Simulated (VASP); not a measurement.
Input of a VASP 6.6.1 run:

Contents of INCAR:

```
PREC = Accurate
ENCUT = 520
EDIFF = 1E-6
ISMEAR = 0
SIGMA = 0.01
LREAL = F
LASPH = T
NELM = 60
ALGO = Fast
ISIF = 2
LWAVE = F
LCHARG = T
LDIPOL = T
IDIPOL = 3
DIPOL = 0.5 0.5 0.500
GGA = PE
IVDW = 12
LELF = T
LVHAR = T
LVACPOTAV = T
NBANDS = 20
```

File KPOINTS:

```
regular mesh
0
Gamma
  12 12 1
```

POSCAR

```
TeWSe
1.0
    3.2860000000      0.0000000000      0.0000000000
   -1.6430000000      2.8457594768      0.0000000000
    0.0000000000      0.0000000000     32.0000000000
W Se Te
1 1 1
Direct
    0.0000000000      0.0000000000      0.5032505134
    0.3333333333      0.6666666667      0.5538047332
    0.6666666667      0.3333333333      0.4428359832
```

Potentials or basis: VASP PAW PBE potentials, release 64 (W_sv, Se, Te).

Run with:

```sh
$ cat potpaw_PBE.64/W_sv/POTCAR potpaw_PBE.64/Se/POTCAR potpaw_PBE.64/Te/POTCAR > POTCAR
$ mpirun -np 1 vasp_std > vasp.out
```

(1) Estimate the dispersion energy per atom.

(2) Estimate the largest force.

## Answers

(1) -0.388 eV.

(2) 1.068 eV/Å.

The PBE+D3(BJ) single point behind this (3 atoms in its input) took 1.9 min on one MPI rank of AMD EPYC 9R45 (Zen 5). The host was shared with other jobs, which can slow a run.
